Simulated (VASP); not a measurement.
Data:

```
CELL_PARAMETERS angstrom
      7.14656     0.00000     0.00000
      0.00000     7.14656     0.00000
      0.00000     0.00000     7.14656
ATOMIC_POSITIONS crystal
  C  0.50000 0.00000 0.00000
  C  0.63139 0.12832 0.12943
  C  0.74441 0.25601 0.00153
  C  0.87635 0.36928 0.12283
  C  0.75228 0.99918 0.25072
  C  0.87786 0.12625 0.36869
  C  0.00000 0.00000 0.00000
  C  0.12500 0.12500 0.12500
  C  0.25000 0.25000 0.00000
  C  0.37794 0.37024 0.12936
  C  0.49348 0.50049 0.99532
  C  0.62231 0.61862 0.12134
  C  0.75000 0.75000 0.00000
  C  0.87500 0.87500 0.12500
  C  0.25000 0.00000 0.25000
  C  0.37502 0.12357 0.37820
  C  0.50509 0.24336 0.24706
  C  0.75405 0.49940 0.24309
  C  0.87387 0.62263 0.37646
  C  0.49754 0.00675 0.50124
  C  0.61983 0.12529 0.62301
  C  0.74320 0.24434 0.50398
  C  0.87398 0.37077 0.62674
  C  0.75000 0.00000 0.75000
  C  0.87500 0.12500 0.87500
  C  0.00000 0.50000 0.00000
  C  0.12500 0.62500 0.12500
  C  0.25000 0.75000 0.00000
  C  0.37500 0.87500 0.12500
  C  0.00000 0.25000 0.25000
  C  0.12500 0.37500 0.37500
  C  0.25330 0.50442 0.24825
  C  0.37927 0.63032 0.37622
  C  0.50218 0.74706 0.24843
  C  0.62500 0.87500 0.37500
  C  0.00000 0.00000 0.50000
  C  0.12500 0.12500 0.62500
  C  0.24611 0.25044 0.50463
  C  0.37646 0.37059 0.62334
  C  0.62866 0.62187 0.61862
  C  0.75620 0.75023 0.50338
  C  0.87500 0.87500 0.62500
  C  0.25000 0.00000 0.75000
  C  0.37500 0.12500 0.87500
  C  0.50634 0.25514 0.74588
  C  0.62500 0.37500 0.87500
  C  0.74361 0.49309 0.75012
  C  0.87500 0.62500 0.87500
  C  0.00000 0.75000 0.25000
  C  0.12500 0.87500 0.37500
  C  0.00000 0.50000 0.50000
  C  0.12500 0.62500 0.62500
  C  0.25000 0.75000 0.50000
  C  0.37500 0.87500 0.62500
  C  0.00000 0.25000 0.75000
  C  0.12500 0.37500 0.87500
  C  0.25000 0.50000 0.75000
  C  0.37500 0.62500 0.87500
  C  0.50000 0.75000 0.75000
  C  0.62500 0.87500 0.87500
  C  0.00000 0.75000 0.75000
  C  0.12500 0.87500 0.87500
  Ge 0.49696 0.50285 0.49655
```
Cell charge -1.

The numbers are results of PBE GGA, VASP's PBE PAW potentials (set 64) (plane waves; VASP 6.6.1), not measurements. Run with PREC = Normal, LREAL = Auto, ISYM = 0, NELECT = 253.0, EDIFF = 1E-5, 400 eV cut-off, 1×1×1 Γ-centred mesh, Gaussian smearing of 0.050 eV, potentials C Ge. Starting moments (MAGMOM): 63*0.0159. The cell's moment is fixed (NUPDOWN = 1).

The cell is charged, with a uniform compensating background. The supercell is sampled at Γ alone, which is coarse: total energies, pressure and levels can be off, energies of defects by several tenths of an eV.

**Question.** The ions are relaxed. Give the cell that the relaxation ends in.

**Answer.** 
```
CELL_PARAMETERS angstrom
      7.14656     0.00000     0.00000
      0.00000     7.14656     0.00000
      0.00000     0.00000     7.14656
ATOMIC_POSITIONS crystal
  C  0.49834 0.00042 0.00046
  C  0.62033 0.12915 0.12921
  C  0.74691 0.25293 0.00400
  C  0.87065 0.37956 0.12924
  C  0.74690 0.00397 0.25302
  C  0.87062 0.12919 0.37966
  C  0.99831 0.00151 0.00158
  C  0.12117 0.12659 0.12667
  C  0.24585 0.24991 0.99883
  C  0.36841 0.37399 0.12174
  C  0.49943 0.50045 0.99981
  C  0.62589 0.63156 0.12163
  C  0.74992 0.75395 0.99877
  C  0.87327 0.87863 0.12664
  C  0.24590 0.99882 0.24996
  C  0.36847 0.12171 0.37404
  C  0.48190 0.24543 0.24539
  C  0.75409 0.51791 0.24550
  C  0.87806 0.63140 0.37402
  C  0.49948 0.99978 0.50052
  C  0.62594 0.12155 0.63163
  C  0.75405 0.24560 0.51798
  C  0.87814 0.37392 0.63154
  C  0.74990 0.99874 0.75399
  C  0.87331 0.12653 0.87872
  C  0.99934 0.50142 0.00045
  C  0.12227 0.62646 0.12252
  C  0.24990 0.74989 0.99775
  C  0.37332 0.87761 0.12248
  C  0.99584 0.25299 0.25306
  C  0.12323 0.37606 0.37607
  C  0.24509 0.50246 0.24493
  C  0.36925 0.63078 0.35843
  C  0.49729 0.75483 0.24484
  C  0.62378 0.87666 0.37601
  C  0.99932 0.00045 0.50149
  C  0.12231 0.12249 0.62653
  C  0.24515 0.24494 0.50247
  C  0.36922 0.35838 0.63096
  C  0.64142 0.63090 0.63105
  C  0.75482 0.75467 0.50243
  C  0.87732 0.87750 0.62655
  C  0.24993 0.99774 0.74989
  C  0.37332 0.12239 0.87767
  C  0.49735 0.24480 0.75489
  C  0.62381 0.37596 0.87677
  C  0.75486 0.50236 0.75479
  C  0.87737 0.62648 0.87760
  C  0.00099 0.75385 0.24999
  C  0.12402 0.87580 0.37510
  C  0.99996 0.50036 0.50047
  C  0.12745 0.62337 0.62343
  C  0.25267 0.74713 0.49677
  C  0.37640 0.87240 0.62344
  C  0.00105 0.24995 0.75393
  C  0.12403 0.37502 0.87593
  C  0.25266 0.49676 0.74724
  C  0.37640 0.62342 0.87251
  C  0.50297 0.74715 0.74725
  C  0.62487 0.87584 0.87594
  C  0.00205 0.74982 0.74986
  C  0.12482 0.87498 0.87502
  Ge 0.56160 0.43824 0.43833
```
Cell charge -1. The cell ends with 1.00 μB, on the first 30 sites 0.01 0.00 0.00 0.00 0.00 0.00 0.00 0.00 0.01 0.00 0.00 0.00 0.01 0.00 0.01 0.00 0.08 0.07 0.00 0.00 0.00 0.07 0.00 0.01 0.00 0.01 0.01 0.00 0.01 0.00 μB.

**Question.** How much energy does the relaxation gain?

**Answer.** The energy (σ→0) changes by -188.2 meV/atom, in 20 ionic steps.

The cell is a supercell with a defect, built from C (diamond): Ge_C-vac_C, charge -1.
